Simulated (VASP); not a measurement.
VASP runs on GaAs (space group F-43m) share one base input (revPBE GGA, plane waves, VASP's PBE PAW potentials (set 64)) and change the settings named in each case.

INCAR:
```
SYSTEM = GaAs
PREC = Accurate; ENCUT = 300; LREAL = F
LASPH = T
EDIFF = 1E-6; NELM = 100; ALGO = Normal
LMAXMIX = 4
ISMEAR = -1; SIGMA = 0.1
GGA = RE
ISIF = 2
LWAVE = F; LCHARG = F
```

### KPOINTS
```
K-points
0
G
  7 7 7
```

### POSCAR
```
GaAs
4.0972990
  0.0000000000   0.7071068038   0.7071068038
  0.7071068038   0.0000000000   0.7071068038
  0.7071068038   0.7071068038   0.0000000000
Ga As
1 1
Cart
  0.0000000000   0.0000000000   0.0000000000
  0.3535534019   0.3535534019   0.3535534019
```

POTCAR, in this order: Ga_d As (PBE.64 set). Program: vasp_std.

| change | E(σ→0) (eV/atom) | pressure (GPa) | −TS (eV) |
|---|---|---|---|
| base run | -3.8437 | -0.08 | -0.0020 |
| EDIFF = 1E-09, ENCUT = 420, KPOINTS 10×10×10 Γ-centred mesh | -3.8481 | -0.20 | -0.0009 |
| EDIFF = 1E-03, ENCUT = 240, SIGMA = 0.136, KPOINTS 6×6×6 Γ-centred mesh | -3.8144 | -5.52 | -0.0051 |
| ENCUT = 150, GGA removed, KPOINTS 8×8×8 Γ-centred mesh shifted by (0.5, 0.5, 0.5), POTCAR Ga_d As (LDA.64 set) | -1.0461 | -201.95 | -0.0008 |
| ENCUT = 240, SIGMA = 0.5, KPOINTS 2×2×2 Γ-centred mesh shifted by (0.5, 0.5, 0.5) | -3.7105 | -3.59 | -0.4274 |
| EDIFF = 1E-04, ENCUT = 150, KPOINTS 4×4×4 Γ-centred mesh | 0.0559 | -194.59 | -0.0072 |
| ENCUT = 210, GGA removed, KPOINTS 8×8×8 Γ-centred mesh, POTCAR Ga_d As (LDA.64 set) | -4.6696 | -23.85 | -0.0018 |
 Energies of different potentials or functionals have different zeros.  Cutoffs of 150 to 240 eV are too low for these potentials: the large negative pressures there are mostly artefacts of the small basis, not real stress, and the energies at 150 eV are far too high for the same reason. At 300 eV a small Pulay error can remain in the pressure.

Left out are runs that ran out of time, are held back, or changed the cell or the kind of run, fixed moments of cells without a moment, rows past the twelfth, gaps on odd meshes, pressures of charged cells and columns that move by less than the noise.

The structure comes from a computed database's GaAs entry; how it stands against other phases isn't given here. The cell was not relaxed at this level, its lattice was scaled by up to 2.5 %.
